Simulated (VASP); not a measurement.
# RbAgI2: structure and properties in VASP, part 4 of 6

Wanted: the relaxed cell of RbAgI2 and its properties. The cell is invented: it takes the structure of COD entry 9008829, AgI (space group 216 there), with some of its atoms replaced by other elements, volume scaled by an estimate. It may not be a known or stable phase.

VASP 6.6.1; PBE with rVV10; plane waves and PAW (I, Ag, Rb_sv); invented cell.

So far, gap on the k-mesh (eV): step 2 (rough relaxation of the start cell) 2.13; step 3 (relaxing cell and atoms (PBE + rVV10)) 2.11; step 4 (density, ELF and potential (PBE + rVV10)) 2.12. The relaxed cell has a = 5.026, c = 7.696 Å (conventional setting).

## Step 5: Bands along the symmetry lines (PBE + rVV10)

The mesh alone shows little of the dispersion and can miss band extrema, so KPOINTS_OPT adds a path through the symmetry points after the self-consistent cycle.

File INCAR:

```
SYSTEM = RbAgI2
PREC = Accurate
ENCUT = 400
EDIFF = 1E-06
NELM = 100
ISMEAR = 0
SIGMA = 0.05
LREAL = .FALSE.
ALGO = Normal
GGA = PE
LUSE_VDW = .TRUE.
IVDW_NL = 2
BPARAM = 10
CPARAM = 0.0093
LASPH = .TRUE.
NBANDS = 31
LORBIT = 11
LWAVE = .FALSE.
LCHARG = .FALSE.
KPAR = 2
```

File POSCAR:

```
RbAgI2
1.0
    5.0258463357      0.0000000000      0.0000000000
    0.0000000000      5.0258463357      0.0000000000
    0.0000000000      0.0000000000      7.6964204468
I Ag Rb
2 1 1
Direct
    0.0000000000      0.5000000000      0.1823794900
    0.5000000000      0.0000000000      0.8176205100
    0.0000000000      0.0000000000      0.0000000000
    0.5000000000      0.5000000000      0.5000000000
```

File KPOINTS:

```
Automatic mesh
0
Gamma
4 4 3
0 0 0
```

File KPOINTS_OPT:

```
Line mode
16
Line-mode
Reciprocal
  0.00000000   0.00000000   0.00000000 GAMMA
  0.00000000   0.50000000   0.00000000 X

  0.00000000   0.50000000   0.00000000 X
  0.50000000   0.50000000   0.00000000 M

  0.50000000   0.50000000   0.00000000 M
  0.00000000   0.00000000   0.00000000 GAMMA

  0.00000000   0.00000000   0.00000000 GAMMA
  0.00000000   0.00000000   0.50000000 Z

  0.00000000   0.00000000   0.50000000 Z
  0.00000000   0.50000000   0.50000000 R

  0.00000000   0.50000000   0.50000000 R
  0.50000000   0.50000000   0.50000000 A

  0.50000000   0.50000000   0.50000000 A
  0.00000000   0.00000000   0.50000000 Z

  0.00000000   0.50000000   0.00000000 X
  0.00000000   0.50000000   0.50000000 R

  0.50000000   0.50000000   0.00000000 M
  0.50000000   0.50000000   0.50000000 A
```

Potentials, in the order of the species: I, Ag and Rb_sv (PBE family, release 64).

Launch:

```
> mpirun -np 2 vasp_std
```

The log of the run:

```text
[... set-up lines as in an earlier step ...]
 entering main loop
       N       E                     dE             d eps       ncg     rms          rms(c)
Total rVV10 correction in eV:      1.5521272    42.4271151
Total rVV10 correction in eV:      1.5521272    42.4271151
DAV:   1     0.169369793193E+03    0.16937E+03   -0.11424E+04   768   0.722E+02
DAV:   2     0.392807952830E+01   -0.16544E+03   -0.15732E+03   875   0.168E+02
DAV:   3    -0.832778561231E+01   -0.12256E+02   -0.12194E+02  1128   0.434E+01
DAV:   4    -0.858529941238E+01   -0.25751E+00   -0.25677E+00  1078   0.578E+00
DAV:   5    -0.859300958554E+01   -0.77102E-02   -0.77101E-02  1012   0.693E-01    0.497E+00
Total rVV10 correction in eV:      1.5749626    42.4271148
Total rVV10 correction in eV:      1.5749626    42.4271148
DAV:   6    -0.830891416741E+01    0.28410E+00   -0.46542E-01   863   0.724E+00    0.382E+00
Total rVV10 correction in eV:      1.5996599    42.4271148
Total rVV10 correction in eV:      1.5996599    42.4271148
DAV:   7    -0.828408925432E+01    0.24825E-01   -0.34712E-01   902   0.215E+00    0.186E+00
Total rVV10 correction in eV:      1.6175330    42.4271148
Total rVV10 correction in eV:      1.6175330    42.4271148
DAV:   8    -0.828729113711E+01   -0.32019E-02   -0.22160E-02  1002   0.917E-01    0.689E-01
Total rVV10 correction in eV:      1.6289982    42.4271148
Total rVV10 correction in eV:      1.6289982    42.4271148
DAV:   9    -0.829031381038E+01   -0.30227E-02   -0.52615E-03   895   0.463E-01    0.148E-01
Total rVV10 correction in eV:      1.6315416    42.4271148
Total rVV10 correction in eV:      1.6315416    42.4271148
DAV:  10    -0.829094366048E+01   -0.62985E-03   -0.58871E-04   935   0.211E-01    0.777E-02
Total rVV10 correction in eV:      1.6384617    42.4271148
Total rVV10 correction in eV:      1.6384617    42.4271148
DAV:  11    -0.829163132362E+01   -0.68766E-03   -0.98457E-04   821   0.171E-01    0.698E-02
Total rVV10 correction in eV:      1.6385643    42.4271148
Total rVV10 correction in eV:      1.6385643    42.4271148
DAV:  12    -0.829160509708E+01    0.26227E-04   -0.11870E-04   983   0.896E-02    0.485E-02
Total rVV10 correction in eV:      1.6388440    42.4271148
Total rVV10 correction in eV:      1.6388440    42.4271148
DAV:  13    -0.829161277142E+01   -0.76743E-05   -0.29540E-05   850   0.190E-02    0.686E-03
Total rVV10 correction in eV:      1.6389341    42.4271148
Total rVV10 correction in eV:      1.6389341    42.4271148
DAV:  14    -0.829161368800E+01   -0.91658E-06   -0.23402E-06   836   0.882E-03
Total rVV10 correction in eV:      1.6389200    42.4271148
Total rVV10 correction in eV:      1.6389200    42.4271148
Total rVV10 correction in eV:      1.6389408    42.4271148
Total rVV10 correction in eV:      1.6389408    42.4271148
   1 F= -.82916137E+01 E0= -.82916137E+01  d E =-.219991E-19
 Start KPOINTS_OPT (optional k-point list driver)
k-point batch [1-12\144]
       N       E                     dE             ncg
DAV:   1    -0.674108818964E+02   -0.29481E+04      744
DAV:   2    -0.209140899750E+04   -0.20240E+04      898
DAV:   3    -0.224773897753E+04   -0.15633E+03     1096
DAV:   4    -0.225126665415E+04   -0.35277E+01     1070
DAV:   5    -0.225139573601E+04   -0.12908E+00      979
DAV:   6    -0.225139810712E+04   -0.23711E-02     1069
DAV:   7    -0.225139813635E+04   -0.29235E-04     1011
DAV:   8    -0.225139813687E+04   -0.51463E-06      743
[...]
k-point batch [133-144\144]
       N       E                     dE             ncg
DAV:   1    -0.195274125567E+03   -0.10308E+05      744
DAV:   2    -0.215662219999E+04   -0.19613E+04      878
DAV:   3    -0.230104756260E+04   -0.14443E+03     1192
DAV:   4    -0.230419860286E+04   -0.31510E+01     1055
DAV:   5    -0.230428144033E+04   -0.82837E-01     1046
DAV:   6    -0.230428231191E+04   -0.87158E-03      984
DAV:   7    -0.230428232238E+04   -0.10474E-04     1101
DAV:   8    -0.230428232251E+04   -0.12909E-06      767
```

Elapsed: 4.8 min, on 2 MPI ranks of AMD EPYC 7R43, shared host; peak memory 0.93 GiB.

From OUTCAR (step 5):

```text
   k-points           NKPTS =     12   k-points in BZ     NKDIM =     12   number of bands    NBANDS=     31

   NELECT =      34.0000    total number of electrons

 E-fermi :   0.5162

 k-point     1 :       0.0000    0.0000    0.0000
  band No.  band energies     occupation
    ...
     13      -0.9394      2.00000
     14      -0.9394      2.00000
     15       0.1419      2.00000
     16       0.1605      2.00000
     17       0.1605      2.00000
     18       2.3180      0.00000
     19       4.0669      0.00000
     20       4.9527      0.00000
     21       5.6642      0.00000
     22       6.9994      0.00000
    ...

  Total        0.0264821      0.0264821      0.0508668      0.0000000      0.0000000      0.0000000
  in kB        0.2182505      0.2182505      0.4192158      0.0000000      0.0000000      0.0000000
  external PRESSURE =       0.2852389 kB  Pullay stress =       0.0000000 kB

 POSITION                                       TOTAL-FORCE (eV/Angst)
 -----------------------------------------------------------------------------------
      0.00000      2.51292      1.40367        -0.000000     -0.000000      0.002357
      2.51292      0.00000      6.29275         0.000000     -0.000000     -0.002357
      0.00000      0.00000      0.00000         0.000000     -0.000000      0.000000
      2.51292      2.51292      3.84821        -0.000000      0.000000      0.000000
 -----------------------------------------------------------------------------------
    total drift:                               -0.000000      0.000000      0.000000

  FREE ENERGIE OF THE ION-ELECTRON SYSTEM (eV)
  ---------------------------------------------------
  free  energy   TOTEN  =        -8.2916136880 eV

  energy  without entropy=       -8.2916136880  energy(sigma->0) =       -8.29161369

[... 8 parts as in an earlier step ...]

[... 8 further parts left out ...]
```

Spin-orbit coupling is off here; with elements this heavy it splits and shifts levels by tenths of an eV or more.

This step gave:

```yaml
bands: 31
fermi_energy: 0.5162 eV
pressure: 0.02852 GPa
least_gap_on_mesh_and_path: 2.074 eV
least_direct_gap_on_mesh_and_path: 2.158 eV
valence_top_at_k: 0.1, 0.1, 0
```

The electronic bands at the labelled points (eV, zero at the valence-band top; v1 is the highest filled band, c1 the lowest empty one):

| point | v4 | v3 | v2 | v1 | c1 | c2 | c3 | c4 |
| --- | --- | --- | --- | --- | --- | --- | --- | --- |
| Γ | -1.18 | -0.10 | -0.08 | -0.08 | 2.07 | 3.82 | 4.71 | 5.42 |
| 0.47 of the way | -0.95 | -0.60 | -0.16 | -0.09 | 2.82 | 4.31 | 4.95 | 5.61 |
| X | -0.88 | -0.55 | -0.40 | -0.21 | 3.55 | 4.61 | 4.90 | 6.00 |
| 0.47 of the way | -1.01 | -0.92 | -0.68 | -0.36 | 4.24 | 4.52 | 4.61 | 5.67 |
| M | -1.31 | -1.04 | -0.79 | -0.75 | 3.95 | 4.51 | 4.51 | 6.37 |
| 0.53 of the way | -1.27 | -0.65 | -0.56 | -0.14 | 3.55 | 4.61 | 4.87 | 5.97 |
| Γ | -1.18 | -0.10 | -0.08 | -0.08 | 2.07 | 3.82 | 4.71 | 5.42 |
| 0.53 of the way | -1.21 | -0.28 | -0.05 | -0.05 | 2.50 | 3.92 | 4.73 | 5.23 |
| Z | -1.22 | -0.40 | -0.03 | -0.03 | 3.02 | 3.73 | 4.82 | 5.27 |
| 0.47 of the way | -0.98 | -0.48 | -0.16 | -0.12 | 3.26 | 4.08 | 5.18 | 5.47 |
| R | -0.66 | -0.55 | -0.39 | -0.18 | 3.18 | 4.76 | 5.53 | 5.68 |
| 0.47 of the way | -1.01 | -0.79 | -0.69 | -0.38 | 4.14 | 5.02 | 5.17 | 5.43 |
| A | -1.30 | -1.09 | -0.86 | -0.84 | 4.74 | 4.74 | 4.92 | 5.24 |
| 0.47 of the way | -1.26 | -0.68 | -0.51 | -0.27 | 4.26 | 4.40 | 5.04 | 5.54 |
| Z | -1.22 | -0.40 | -0.03 | -0.03 | 3.02 | 3.73 | 4.82 | 5.27 |
| jump to X | -0.88 | -0.55 | -0.40 | -0.21 | 3.55 | 4.61 | 4.90 | 6.00 |
| 0.47 of the way | -0.77 | -0.55 | -0.40 | -0.20 | 3.36 | 4.69 | 5.18 | 5.76 |
| R | -0.66 | -0.55 | -0.39 | -0.18 | 3.18 | 4.76 | 5.53 | 5.68 |
| jump to M | -1.31 | -1.04 | -0.79 | -0.75 | 3.95 | 4.51 | 4.51 | 6.37 |
| 0.53 of the way | -1.30 | -1.07 | -0.82 | -0.81 | 4.31 | 4.63 | 4.63 | 5.92 |
| A | -1.30 | -1.09 | -0.86 | -0.84 | 4.74 | 4.74 | 4.92 | 5.24 |

Of the projections kept (I, Ag, Rb), the largest for each band there; the rest of the weight can lie on other orbitals:

| point | v4 | v3 | v2 | v1 | c1 | c2 | c3 | c4 |
| --- | --- | --- | --- | --- | --- | --- | --- | --- |
| Γ | I 0.84 | I 0.57 | I 0.58 | I 0.58 | Ag 0.58 | Ag 0.47 | Ag 0.54 | I 0.48 |
| X | I 0.75 | I 0.78 | Ag 0.51 | I 0.53 | Ag 0.67 | I 0.47 | I 0.55 | I 0.62 |
| M | I 0.84 | Ag 0.55 | I 0.95 | Ag 0.54 | Ag 0.56 | I 0.38 | I 0.38 | I 0.57 |
| Γ | I 0.84 | I 0.57 | I 0.58 | I 0.58 | Ag 0.58 | Ag 0.47 | Ag 0.54 | I 0.48 |
| Z | I 0.83 | Ag 0.51 | I 0.59 | I 0.59 | Ag 0.60 | I 0.71 | Rb 0.35 | Rb 0.49 |
| R | I 0.81 | I 0.77 | Ag 0.51 | I 0.55 | Ag 0.68 | Rb 0.50 | I 0.55 | Rb 0.61 |

The path lowers the gap by 0.04 eV against the mesh alone, so a band edge lies off the mesh.

## Step 6: Density of states (PBE + rVV10)

A density of states needs more k-points than a total energy; ISMEAR = -5 takes tetrahedra, and LORBIT projects the states on the PAW spheres. The mesh is finer than in the run before.

INCAR, as its differences from that of step 5:

```diff
@@ -5,3 +5,3 @@
 NELM = 100
-ISMEAR = 0
+ISMEAR = -5
 SIGMA = 0.05
@@ -20 +20,2 @@
 KPAR = 2
+NEDOS = 2001
```

POSCAR is that of step 5.

File KPOINTS:

```
Automatic mesh
0
Gamma
6 6 4
0 0 0
```

Launch:

```
> mpirun -np 2 vasp_std
```

The log of the run:

```text
[... set-up lines as in an earlier step ...]
 entering main loop
       N       E                     dE             d eps       ncg     rms          rms(c)
Total rVV10 correction in eV:      1.5521272    42.4271151
Total rVV10 correction in eV:      1.5521272    42.4271151
DAV:   1     0.171581588192E+03    0.17158E+03   -0.11399E+04  1884   0.718E+02
DAV:   2     0.428940595264E+01   -0.16729E+03   -0.15900E+03  2178   0.169E+02
DAV:   3    -0.835264446623E+01   -0.12642E+02   -0.12579E+02  2825   0.434E+01
DAV:   4    -0.858948978896E+01   -0.23685E+00   -0.23621E+00  2611   0.573E+00
DAV:   5    -0.859638546460E+01   -0.68957E-02   -0.68956E-02  2563   0.684E-01    0.497E+00
Total rVV10 correction in eV:      1.5748876    42.4271148
Total rVV10 correction in eV:      1.5748876    42.4271148
DAV:   6    -0.831259061186E+01    0.28379E+00   -0.46205E-01  2134   0.732E+00    0.382E+00
Total rVV10 correction in eV:      1.5994901    42.4271148
Total rVV10 correction in eV:      1.5994901    42.4271148
DAV:   7    -0.828825441595E+01    0.24336E-01   -0.35235E-01  2282   0.217E+00    0.186E+00
Total rVV10 correction in eV:      1.6172691    42.4271148
Total rVV10 correction in eV:      1.6172691    42.4271148
DAV:   8    -0.829146891946E+01   -0.32145E-02   -0.22081E-02  2472   0.924E-01    0.688E-01
Total rVV10 correction in eV:      1.6287848    42.4271148
Total rVV10 correction in eV:      1.6287848    42.4271148
DAV:   9    -0.829450860635E+01   -0.30397E-02   -0.53716E-03  2267   0.468E-01    0.148E-01
Total rVV10 correction in eV:      1.6312369    42.4271148
Total rVV10 correction in eV:      1.6312369    42.4271148
DAV:  10    -0.829512273982E+01   -0.61413E-03   -0.56878E-04  2310   0.211E-01    0.776E-02
Total rVV10 correction in eV:      1.6381703    42.4271148
Total rVV10 correction in eV:      1.6381703    42.4271148
DAV:  11    -0.829581785396E+01   -0.69511E-03   -0.10052E-03  2042   0.175E-01    0.705E-02
Total rVV10 correction in eV:      1.6382820    42.4271148
Total rVV10 correction in eV:      1.6382820    42.4271148
DAV:  12    -0.829578968552E+01    0.28168E-04   -0.12236E-04  2438   0.924E-02    0.491E-02
Total rVV10 correction in eV:      1.6385418    42.4271148
Total rVV10 correction in eV:      1.6385418    42.4271148
DAV:  13    -0.829579721057E+01   -0.75250E-05   -0.32308E-05  2121   0.200E-02    0.752E-03
Total rVV10 correction in eV:      1.6386431    42.4271148
Total rVV10 correction in eV:      1.6386431    42.4271148
DAV:  14    -0.829579826234E+01   -0.10518E-05   -0.25248E-06  2060   0.838E-03    0.210E-03
Total rVV10 correction in eV:      1.6386461    42.4271148
Total rVV10 correction in eV:      1.6386461    42.4271148
DAV:  15    -0.829579870836E+01   -0.44602E-06   -0.38776E-07  1590   0.288E-03
Total rVV10 correction in eV:      1.6386305    42.4271148
Total rVV10 correction in eV:      1.6386305    42.4271148
Total rVV10 correction in eV:      1.6386348    42.4271148
Total rVV10 correction in eV:      1.6386348    42.4271148
   1 F= -.82957987E+01 E0= -.82957987E+01  d E =0.000000E+00
```

Run time: 2.5 min. Hardware: 2 MPI ranks; peak memory 1 GiB; 5 min of CPU time.

From OUTCAR (step 6):

```text
   k-points           NKPTS =     30   k-points in BZ     NKDIM =     30   number of bands    NBANDS=     31

   NELECT =      34.0000    total number of electrons

 E-fermi :   0.2161

 k-point     1 :       0.0000    0.0000    0.0000
  band No.  band energies     occupation
    ...
     13      -0.9413      2.00000
     14      -0.9413      2.00000
     15       0.1403      2.00000
     16       0.1586      2.00000
     17       0.1586      2.00000
     18       2.3175      0.00000
     19       4.0662      0.00000
     20       4.9517      0.00000
     21       5.6638      0.00000
     22       6.9987      0.00000
    ...

  Total        0.0015077      0.0015077      0.0533442      0.0000000      0.0000000     -0.0000000
  in kB        0.0124259      0.0124259      0.4396333      0.0000000      0.0000000     -0.0000000
  external PRESSURE =       0.1548284 kB  Pullay stress =       0.0000000 kB

 POSITION                                       TOTAL-FORCE (eV/Angst)
 -----------------------------------------------------------------------------------
      0.00000      2.51292      1.40367         0.000000     -0.000000      0.002086
      2.51292      0.00000      6.29275         0.000000     -0.000000     -0.002086
      0.00000      0.00000      0.00000         0.000000     -0.000000      0.000000
      2.51292      2.51292      3.84821         0.000000      0.000000      0.000000
 -----------------------------------------------------------------------------------
    total drift:                               -0.000000      0.000000      0.000000

  FREE ENERGIE OF THE ION-ELECTRON SYSTEM (eV)
  ---------------------------------------------------
  free  energy   TOTEN  =        -8.2957987084 eV

  energy  without entropy=       -8.2957987084  energy(sigma->0) =       -8.29579871

[... 6 parts as in an earlier step ...]

[... 10 further parts left out ...]
```

Numbers from this step:

- SCF cycles: 15
- irreducible k-points: 30
- free energy (TOTEN): -8.296 eV
- Fermi energy: 0.2161 eV
- pressure: 0.01548 GPa
- valence top at k: 0, 0, 0.5
- gap on the k-mesh: 2.103 eV
- least direct gap on the k-mesh: 2.159 eV

The density of states has structure finer than the step of the table below, so its rows give means over 1 eV, whole bins alone (the curve runs from -12.0 to 6.78 eV). Peaks (eV: height): total -11.3: 38.5, -10.1: 131, -3.0: 65.6, -2.4: 25.5; Ag d -3.0: 40.0, -2.7: 10.4, -2.5: 7.81, -2.4: 19.9; I p -3.0: 11.3, -2.7: 2.60, -0.6: 3.65, -0.2: 3.62; I s -11.4: 12.5, -11.3: 26.5; Rb p -10.1: 115.

States under -12.0 eV and over 6.8 eV are left out; flat bands give spikes narrower than the energy grid, so sums over such rows miss the true count of states. The density of states by energy, zero at the valence-band top; means over each step; values in states/eV/cell:

| energy (eV) | total | Ag d | I p | I s | Rb p |
| --- | --- | --- | --- | --- | --- |
| -11 | 4.06 | 0.0201 | 2.6e-4 | 2.79 | 0.204 |
| -10 | 9.74 | 0.00302 | 0.0111 | 0.234 | 8.34 |
| -9 | 0 | 0 | 0 | 0 | 0 |
| -8 | 0 | 0 | 0 | 0 | 0 |
| -7 | 0 | 0 | 0 | 0 | 0 |
| -6 | 0 | 0 | 0 | 0 | 0 |
| -5 | 0 | 0 | 0 | 0 | 0 |
| -4 | 0 | 0 | 0 | 0 | 0 |
| -3 | 6.33 | 3.80 | 1.02 | 0.00822 | 0.00860 |
| -2 | 6.03 | 3.59 | 0.874 | 0.0193 | 0.0138 |
| -1 | 5.54 | 0.950 | 2.20 | 0.00790 | 0.0340 |
| 0 | 3.44 | 0.876 | 1.31 | 0.00836 | 0.0162 |
| 1 | 0 | 0 | 0 | 0 | 0 |
| 2 | 0.0175 | 2.0e-4 | 9.4e-4 | 0.00133 | 0 |
| 3 | 0.740 | 0.00660 | 0.0583 | 0.0435 | 0.00326 |
| 4 | 2.02 | 0.0173 | 0.138 | 0.0554 | 0.0143 |
| 5 | 3.55 | 0.0427 | 0.219 | 0.0387 | 0.0387 |
| 6 | 3.89 | 0.0323 | 0.173 | 0.0551 | 0.0175 |

The gap on this mesh is 2.10 eV. In the top eV of the valence band the largest shares in the PAW spheres are I p 39 % and Ag d 22 %. The rest lies in smaller channels or between the spheres.

(Part 4 of 6 ends here.)

[Lines on the potential files, build, host, timing and source positions are cut from VASP's logs without a mark.]

[Logs are printed without paths, hosts, clocks, repeated set-up lines and the standing remarks that a program may print on its own settings, such as how far it seeks lower states.]

[Hosts, paths, dates, database ids (printed as entryN), source tags and the programs' standing remarks are cut or masked in the printed files.]

[A measured line is paired with the nearest computed mode of its activity, which favours agreement.]

[In band tables of VASP the shares of atoms and orbitals are scaled to a sum of 1 inside the atoms' spheres.]
